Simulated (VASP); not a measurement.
Consider the following.

```
CELL_PARAMETERS angstrom
     -3.33740     3.33740     3.33740
      3.33740    -3.33740     3.33740
      3.33740     3.33740    -3.33740
ATOMIC_POSITIONS crystal
  Hf 0.87500 0.25000 0.12500
  Hf 0.75000 0.37500 0.62500
  Hf 0.62500 0.75000 0.37500
  Hf 0.25000 0.12500 0.87500
  Hf 0.12500 0.87500 0.25000
  Hf 0.37500 0.62500 0.75000
  N  0.50000 0.00000 0.63366
  N  0.00000 0.13366 0.50000
  N  0.86634 0.86634 0.86634
  N  0.13366 0.50000 0.00000
  N  0.00000 0.63366 0.50000
  N  0.50000 0.00000 0.13366
  N  0.63366 0.50000 0.00000
  N  0.36634 0.36634 0.36634
```

Calculation: PBE GGA with D3 dispersion (Becke-Johnson damping), VASP's PBE PAW potentials (set 64) (plane waves; VASP). Numerical set-up: LREAL = Auto, 400 eV cut-off, 6×6×6 Γ-centred mesh shifted by (0.5, 0.5, 0.5), Gaussian smearing of 0.020 eV, potentials Hf_pv N.

At this cut-off the stress carries a Pulay error, which pulls relaxed volumes low. Energy and stress use the plane-wave basis of the starting cell.

Question: The ions, cell shape and volume are relaxed. Predict the relaxed structure.

Answer: 
```
CELL_PARAMETERS angstrom
     -3.31328     3.31328     3.31328
      3.31328    -3.31328     3.31328
      3.31328     3.31328    -3.31328
ATOMIC_POSITIONS crystal
  Hf 0.87500 0.25000 0.12500
  Hf 0.75000 0.37500 0.62500
  Hf 0.62500 0.75000 0.37500
  Hf 0.25000 0.12500 0.87500
  Hf 0.12500 0.87500 0.25000
  Hf 0.37500 0.62500 0.75000
  N  0.50000 0.00000 0.63991
  N  0.00000 0.13991 0.50000
  N  0.86009 0.86009 0.86009
  N  0.13991 0.50000 0.00000
  N  0.00000 0.63991 0.50000
  N  0.50000 0.00000 0.13991
  N  0.63991 0.50000 0.00000
  N  0.36009 0.36009 0.36009
```
Space group I-43d (220), at a tolerance of 0.03 Å.

Question: How do energy and volume change from the first to the last step?

Answer: The energy (σ→0) changes by -4.8 meV/atom and the volume by -2.2 %, in 5 ionic steps.

| step | E(σ→0) (eV) | max force (eV/Å) | pressure (GPa) | volume (Å³) |
|---|---|---|---|---|
| 1 | -153.6239 | 0.103 | -4.93 | 148.69 |
| 2 | -153.5203 | 0.386 | 10.77 | 141.76 |
| 3 | -153.6623 | 0.197 | 0.18 | 146.28 |
| 4 | -153.6741 | 0.153 | 0.08 | 146.08 |
| 5 | -153.6904 | 0.008 | 0.09 | 145.49 |

The structure comes from a computed database's Hf3N4 entry. This run relaxes it. Symmetry was kept, so distortions that lower it aren't found. The run is one of a series of settings (EDIFFG = -0.01, IBRION = 2, ISIF = 3, IVDW = 12, NSW = 50 against the base run), some of them coarse on purpose.
